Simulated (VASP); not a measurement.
# Cs2AgBiBr5Cl (a cell with a defect) in VASP: notebook

One crystal, Cs2AgBiBr5Cl (a cell with a defect), is run at these levels: PBE; tasks: single point.

Everything below comes from runs of VASP 6.6.1. Logs are shortened: lines on timing, memory, paths and dates and some standing lists are left out, and cuts for length are marked.

## (1) The crystal as given

The cell holds a defect, 10 atoms: a = 7.663 Å, b = 7.847 Å, c = 7.974 Å, α = 59.56°, β = 60.40°, γ = 61.10°.

The cell was built by a generator and needn't be a form met in nature.

## (2) Single point, PBE

The input, INCAR:

```
ALGO = Fast
EDIFF = 1E-6
ENCUT = 520
GGA = PE
ISIF = 2
ISMEAR = -1
LASPH = T
LCHARG = F
LREAL = F
LWAVE = F
NBANDS = 54
NELM = 100
PREC = Accurate
SIGMA = 0.05
```

The input, KPOINTS:

```
k-points
0
Gamma
  3 3 3
```

The input, POSCAR:

```
Cs2AgBiBr5Cl
1.0
    0.0236180000      5.4692400000      5.3668730000
    5.6660730000     -0.0379070000      5.4283980000
    5.7054530000      5.5701450000     -0.0772880000
Bi Ag Cs Br Cl
1 1 2 5 1
Direct
    0.9919062103      1.0007661520      0.0009398177
    0.4913775347      0.4863503570      0.4838413389
    0.2440684854      0.2526630149      0.2635980883
    0.7775305948      0.7220089959      0.7423422128
    0.2168988458      0.7225449011      0.2863944594
    0.2352676732      0.7885113893      0.7494872633
    0.7427949275      0.2710204280      0.7206395600
    0.2391924283      0.2395128804      0.7643440913
    0.7422195586      0.7453088140      0.2382385957
    0.7443388929      0.2537607692      0.2883340133
```

Potentials or basis: VASP PAW PBE potentials, release 64 (Bi_d, Ag, Cs_sv, Br, Cl).

Run with:

```bash
> cat potpaw_PBE.64/Bi_d/POTCAR potpaw_PBE.64/Ag/POTCAR potpaw_PBE.64/Cs_sv/POTCAR potpaw_PBE.64/Br/POTCAR potpaw_PBE.64/Cl/POTCAR > POTCAR
> mpirun -np 1 vasp_std > vasp.out
```

OUTCAR:

```text
EDIFF = 1E-6
   ENCUT = 520
   GGA = PE
   ISIF = 2
   ISMEAR = -1
   LASPH = T
   LREAL = F
   NELM = 100
   PREC = Accurate

 ion  position               nearest neighbor table
   1  0.992  0.001  0.001-   6 2.64   8 2.64   9 2.75   5 2.85   7 2.94  10 3.08
   2  0.491  0.486  0.484-  10 2.45   5 2.62   7 2.71   8 2.73   9 2.77
   3  0.244  0.253  0.264-
   4  0.778  0.722  0.742-
   5  0.217  0.723  0.286-   2 2.62   1 2.85
   6  0.235  0.789  0.749-   1 2.64
   7  0.743  0.271  0.721-   2 2.71   1 2.94
   8  0.239  0.240  0.764-   1 2.64   2 2.73
   9  0.742  0.745  0.238-   1 2.75   2 2.77
  10  0.744  0.254  0.288-   2 2.45   1 3.08

  LATTYP: Found a triclinic cell.
 ALAT       =    13.7522650154
 B/A-ratio  =     0.5714717907
 C/A-ratio  =     0.8251799831
 COS(alpha) =     0.0099451986
 COS(beta)  =     0.4228066253
 COS(gamma) =     0.8665126790

  Lattice vectors:

 A1 = (  -5.7448330000, -11.1781970000,   5.5829740000)
 A2 = (  -0.0393800000,  -5.6080520000,   5.5056860000)
 A3 = ( -11.3479080000,  -0.0629980000,   0.0157630000)

Analysis of symmetry for initial positions (statically):
=====================================================================
 Subroutine PRICEL returns:
 Original cell was already a primitive cell.

 Routine SETGRP: Setting up the symmetry group for a
 triclinic supercell.

 Subroutine GETGRP returns: Found  1 space group operations
 (whereof  1 operations were pure point group operations)
 out of a pool of  2 trial point group operations.

The static configuration has the point symmetry C_1 .

Analysis of symmetry for dynamics (positions and initial velocities):
=====================================================================
 Subroutine PRICEL returns:
 Original cell was already a primitive cell.

 Routine SETGRP: Setting up the symmetry group for a
 triclinic supercell.

 Subroutine GETGRP returns: Found  1 space group operations
 (whereof  1 operations were pure point group operations)
 out of a pool of  2 trial point group operations.

The dynamic configuration has the point symmetry C_1 .

 Subroutine INISYM returns: Found  1 space group operations
 (whereof  1 operations are pure point group operations),
 and found     1 'primitive' translations

----------------------------------------------------------------------------------------

                                     Primitive cell

  volume of cell :     341.6152

  direct lattice vectors                    reciprocal lattice vectors
     0.023618000  5.469240000  5.366873000    -0.088503185  0.091943766  0.093020227
     5.666073000 -0.037907000  5.428398000     0.088745952 -0.089639647  0.090958877
     5.705453000  5.570145000 -0.077288000     0.087503871  0.088640333 -0.090716125

  length of vectors
     7.662667276  7.846867211  7.974000420     0.157921602  0.155514075  0.154089102

  position of ions in fractional coordinates (direct lattice)
     0.991906210  0.000766152  0.000939818
     0.491377535  0.486350357  0.483841339
     0.244068485  0.252663015  0.263598088
     0.777530595  0.722008996  0.742342213
     0.216898846  0.722544901  0.286394459
     0.235267673  0.788511389  0.749487263
     0.742794928  0.271020428  0.720639560
     0.239192428  0.239512880  0.764344091
     0.742219559  0.745308814  0.238238596
     0.744338893  0.253760769  0.288334013

  ion indices of the primitive-cell ions
   primitive index   ion index
                 1           1
                 2           2
                 3           3
                 4           4
                 5           5
                 6           6
                 7           7
                 8           8
                 9           9
                10          10

----------------------------------------------------------------------------------------

 KPOINTS: k-points

Automatic generation of k-mesh.
 Grid dimensions read from file:
 generate k-points for:    3    3    3

 Generating k-lattice:

  Cartesian coordinates                     Fractional coordinates (reciprocal lattice)
    -0.029501062  0.030647922  0.031006742     0.333333333  0.000000000  0.000000000
     0.029581984 -0.029879882  0.030319626    -0.000000000  0.333333333 -0.000000000
     0.029167957  0.029546778 -0.030238708     0.000000000 -0.000000000  0.333333333

  Length of vectors
     0.052640534  0.051838025  0.051363034

  Shift w.r.t. Gamma in fractional coordinates (k-lattice)
     0.000000000  0.000000000  0.000000000

 Subroutine IBZKPT returns following result:
 ===========================================

 Found     14 irreducible k-points:

 Following reciprocal coordinates:
            Coordinates               Weight
  0.000000  0.000000  0.000000      1.000000
  0.333333  0.000000 -0.000000      2.000000
 -0.000000  0.333333  0.000000      2.000000
  0.333333  0.333333  0.000000      2.000000
 -0.333333  0.333333  0.000000      2.000000
  0.000000 -0.000000  0.333333      2.000000
  0.333333 -0.000000  0.333333      2.000000
 -0.333333 -0.000000  0.333333      2.000000
  0.000000  0.333333  0.333333      2.000000
  0.333333  0.333333  0.333333      2.000000
 -0.333333  0.333333  0.333333      2.000000
  0.000000 -0.333333  0.333333      2.000000
  0.333333 -0.333333  0.333333      2.000000
 -0.333333 -0.333333  0.333333      2.000000
   k-points           NKPTS =     14   k-points in BZ     NKDIM =     14   number of bands    NBANDS=     54
   number of dos      NEDOS =    301   number of ions     NIONS =     10
   total plane-waves  NPLWV = 216000
   dimension x,y,z NGX =    60 NGY =   60 NGZ =   60
   dimension x,y,z NGXF=   120 NGYF=  120 NGZF=  120
   ions per type =               1   1   2   5   1
   NGX,Y,Z   is equivalent  to a cutoff of  13.02, 12.71, 12.51 a.u.
   NGXF,Y,Z  is equivalent  to a cutoff of  26.03, 25.42, 25.02 a.u.
 SYSTEM =  unknown system
   PREC   = accura    normal or accurate (medium, high low for compatibility)
   ISTART =      0    job   : 0-new  1-cont  2-samecut
   ICHARG =      2    charge: 1-file 2-atom 10-const
   ISPIN  =      1    spin polarized calculation?
   LNONCOLLINEAR =      F non collinear calculations
   LSORBIT =      F    spin-orbit coupling
   LASPH  =      T    aspherical Exc in radial PAW
   ENCUT  =  520.0 eV  38.22 Ry    6.18 a.u.  14.25 14.59 14.83*2*pi/ulx,y,z
   NELM   =    100;   NELMIN=  2; NELMDL= -5     # of ELM steps
   EDIFF  = 0.1E-05   stopping-criterion for ELM
   LREAL  =      F    real-space projection
   EDIFFG = 0.1E-04   stopping-criterion for IOM
   NSW    =      0    number of steps for IOM
   IBRION =     -1    ionic relax: 0-MD 1-quasi-New 2-CG
   NFREE  =      0    steps in history (QN), initial steepest desc. (CG)
   ISIF   =      2    stress and relaxation
   ISYM   =      2    0-nonsym 1-usesym 2-fastsym
   POTIM  = 0.5000    time-step for ionic-motion
   TEBEG  =    0.0;   TEEND  =   0.0 temperature during run
   PSTRESS=    0.0 pullay stress
   NELECT =      86.0000    total number of electrons
   NUPDOWN=      -1.0000    fix difference up-down
   EMIN   =  10.00;   EMAX   =-10.00  energy-range for DOS
   EFERMI =   0.00;   METHOD = LEGACY
   ISMEAR =    -1;   SIGMA  =   0.05  broadening in eV -4-tet -1-fermi 0-gaus
   EFERMI_NEDOS =   21; number of points for ismear=-14 and -15
   IALGO  =     68    algorithm
   IMIX   =      4    mixing-type and parameters
     AMIX     =   0.40;   BMIX     =  1.00
     AMIX_MAG =   1.60;   BMIX_MAG =  1.00
  volume/ion in A,a.u.               =      34.16       230.53
  Fermi-wavevector in a.u.,A,eV,Ry     =   1.033702  1.953413 14.538360  1.068539
  Thomas-Fermi vector in A             =   2.167961
   LORBIT       =      0    0 simple, 1 ext, 2 COOP (PROOUT), +10 PAW based schemes
   GGA     = PE    functional components
   LHFCALC =     F    Hartree Fock is set to
   AEXX    =    0.0000 exact exchange contribution
   IVDW    =     0    specifies the selected vdW correction
   LEPSILON=     F    determine dielectric tensor
   LRPA    =     F    only Hartree local field effects (RPA)
 non-spin polarized calculation
 RMM-DIIS sequential band-by-band and
  energy-cutoff  :      520.00
  volume of cell :      341.62
 maximum number of plane-waves:      9235
 NGX is ok and might be reduce to    60
   NGX = 29   NGY = 29   NGZ = 29

 number of electron      85.9999998 magnetization

 Free energy of the ion-electron system (eV)
  ---------------------------------------------------
  ext. energy  EPLUGINS =         0.00000000
  ---------------------------------------------------
  free energy    TOTEN  =       -29.32714571 eV

  energy without entropy =      -29.32714570  energy(sigma->0) =      -29.32714570

 E-fermi :   2.3556     XC(G=0):  -8.2382

 val. band max:        1.4687835250   @ k =  -0.3333  -0.3333   0.3333
 cond. band min:       3.2261754867   @ k =   0.3333   0.0000  -0.0000
 fundamental gap:      1.7573919617
 Fermi energy:         2.3555807732

 k-point     1 :       0.0000    0.0000    0.0000
  band No.  band energies     occupation
      1     -21.5212      2.00000
      2     -21.5043      2.00000
      3     -21.4685      2.00000
      4     -21.4545      2.00000
      5     -21.4439      2.00000
      6     -19.1391      2.00000
[... 46 lines left out ...]
     53       7.1748      0.00000
     54       7.3715      0.00000

 k-point     2 :       0.3333    0.0000   -0.0000
  band No.  band energies     occupation
      1     -21.5212      2.00000
      2     -21.5043      2.00000
      3     -21.4685      2.00000
      4     -21.4545      2.00000
      5     -21.4439      2.00000
      6     -19.1380      2.00000
[... 46 lines left out ...]
     53       7.6072      0.00000
     54       7.7254      0.00000
[... 625 lines left out ...]
     53       7.8862      0.00000
     54       8.1440      0.00000

 k-point    14 :      -0.3333   -0.3333    0.3333
  band No.  band energies     occupation
      1     -21.5212      2.00000
      2     -21.5043      2.00000
      3     -21.4685      2.00000
      4     -21.4545      2.00000
      5     -21.4439      2.00000
      6     -19.1374      2.00000
[... 46 lines left out ...]
     53       7.8263      0.00000
     54       8.1228      0.00000

------------------------ aborting loop because EDIFF is reached ----------------------------------------

  FORCE on cell =-STRESS in cart. coord.  units (eV):
  Direction    XX          YY          ZZ          XY          YZ          ZX
  --------------------------------------------------------------------------------------
  -------------------------------------------------------------------------------------
  Total        6.0000727      4.7113227     10.9122260     -0.4955916      0.5089317      0.0679327
  in kB       28.1403756     22.0961308     51.1784034     -2.3243276      2.3868925      0.3186050
  external PRESSURE =      33.8049699 kB  Pullay stress =       0.0000000 kB

 VOLUME and BASIS-vectors are now :
 -----------------------------------------------------------------------------
  energy-cutoff  :      520.00
  volume of cell :      341.62
      direct lattice vectors                 reciprocal lattice vectors
     0.023618000  5.469240000  5.366873000    -0.088503185  0.091943766  0.093020227
     5.666073000 -0.037907000  5.428398000     0.088745952 -0.089639647  0.090958877
     5.705453000  5.570145000 -0.077288000     0.087503871  0.088640333 -0.090716125

 POSITION                                       TOTAL-FORCE (eV/Angst)
 -----------------------------------------------------------------------------------
      0.03313      5.43018      5.32752         1.295080     -0.345658     -0.706699
      5.52784      5.36409      5.23987         0.517146      0.123607      0.124254
      2.94132      2.79357      2.66107        -0.104624     -0.060803     -0.005611
      8.34472      8.36009      8.03489         0.242841     -0.100182     -0.091571
      5.73312      2.75414      5.06420        -0.007055     -0.186011      0.205541
      8.74948      5.43160      5.48508        -1.159325      0.113090     -0.086929
      5.66474      8.06632      5.40200         0.282974      0.525517     -0.097879
      5.72368      5.55663      2.52481         0.197153      0.199420      1.299752
      5.59976      5.35815      8.01082         0.087945     -0.178512     -0.600448
      3.10048      5.66741      5.35000        -1.352134     -0.090467     -0.040412
 -----------------------------------------------------------------------------------
    total drift:                               -0.000029      0.000077      0.000004

  FREE ENERGIE OF THE ION-ELECTRON SYSTEM (eV)
  ---------------------------------------------------
  free  energy   TOTEN  =       -29.3271457085 eV

  energy  without entropy=      -29.3271456958  energy(sigma->0) =      -29.32714570
```

It took 3.6 min on 1 thread of Intel Xeon 6975P-C (Granite Rapids), shared host; peak memory 0.66 GiB.

Results:

```yaml
Free_energy: -29.3271 eV
Pressure: 3.4 GPa
Largest_force: 1.515 eV/Å
Band_gap_on_the_k_mesh: 1.76 eV, indirect (least direct gap 2.35 eV)
```

Forces in eV/Å, atoms in the order of the input:
```
Bi   1.295 -0.346 -0.707
Ag   0.517  0.124  0.124
Cs  -0.105 -0.061 -0.006
Cs   0.243 -0.100 -0.092
Br  -0.007 -0.186  0.206
Br  -1.159  0.113 -0.087
Br   0.283  0.526 -0.098
Br   0.197  0.199  1.300
Br   0.088 -0.179 -0.600
Cl  -1.352 -0.090 -0.040
```

Levels at points of the mesh, in eV from the valence-band top:
| k point | band 40 | band 41 | band 42 | band 43 | band 44 | band 45 | band 46 | band 47 |
| --- | --- | --- | --- | --- | --- | --- | --- | --- |
| (0.00, 0.00, 0.00) | -1.20 | -1.03 | -0.45 | -0.23 | 2.14 | 2.45 | 3.09 | 3.86 |

Caveat: spin-orbit coupling is left out, which as a rule narrows the gap of such compounds by several tenths of an eV.

(Part 1 of 2 ends here.)
